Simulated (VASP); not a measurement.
Here is the system:

PtSe2 is taken in the trigonal space group P-3m1 (No. 164), the CdI2 type structure, Pearson symbol hP3. Cell: a = 3.760 Å, b = 3.760 Å, c = 6.061 Å, α = 90.00°, β = 90.00°, γ = 120.00°. Pt on 1a is surrounded by 6 Se at 2.531 Å (octahedral). Se on 2d is coordinated by 3 Pt at 2.531 Å (trigonal pyramidal). (Neighbours: up to the widest gap in distance over summed covalent radii, below 1.35, at either atom; cation-cation and far metal-metal contacts left out.)

Computed with PBE GGA, VASP's PBE PAW potentials (set 64) (plane waves; VASP). Settings: 480 eV cut-off, 6×6×4 Γ-centred mesh, Gaussian smearing of 0.050 eV, potentials Pt Se.

No dispersion term was used, so PBE leaves the layers of the starting cell much too far apart. Its gap comes from this spacing (real bulk PtSe2 is a semimetal), and much of the volume lost under pressure is the closing of this too wide space, not the real crystal's compressibility.

Each relaxation starts from this cell; other phases were not tried.

### Question
The cell is relaxed at 2 GPa. What happens?

### Answer
The volume per atom goes from 24.73 to 20.52 Å³ (-17.0 %), and the cell becomes a = 3.7773 Å, b = 3.7773 Å, c = 4.9829 Å, α = 90.00°, β = 90.00°, γ = 120.00°, space group P-3m1. The gap on the mesh, 0.93 eV at the start, closes.

### Question
The cell is relaxed at 30 GPa. What happens?

### Answer
The volume per atom goes from 24.73 to 16.31 Å³ (-34.1 %), and the cell becomes a = b = 3.6453 Å, c = 4.2508 Å, α = β = 90.00°, γ = 120.00°, space group P-3m1. The gap on the mesh, 0.93 eV at the start, closes.

Failed runs are left out, and for metals the shear rows, which the mesh's noise covers.

The compound is PtSe2 in the 1T layered structure.
